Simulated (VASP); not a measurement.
Pt (space group Im-3m): computed properties

Level of theory: r2SCAN meta-GGA, VASP's PBE PAW potentials (set 64) (plane waves; VASP 6.6.1).

```json
{
 "space_group": "Im-3m (229)",
 "cell": "a = 3.142 Å, b = 3.142 Å, c = 3.142 Å, α = 90.00°, β = 90.00°, γ = 90.00°",
 "volume_per_atom": "15.50 Å³/atom",
 "band gap (over mesh and band path)": "none (metal, semimetal or under 0.01 eV)",
 "density": "20.90 g/cm³"
}
```

```xyz
1
Lattice="-1.5708 1.5708 1.5708 1.5708 -1.5708 1.5708 1.5708 1.5708 -1.5708" Properties=species:S:1:pos:R:3 pbc="T T T"
Pt     0.0000     0.0000     0.0000
```

Unless said otherwise, spin-orbit coupling is left out, though it shifts the bands of the heavy elements here.

The structure comes from a computed database's Pt entry (Im-3m); this bcc cell is hypothetical, as real platinum is fcc (Fm-3m). It was relaxed first. Symmetry was kept, so distortions that lower it aren't found.
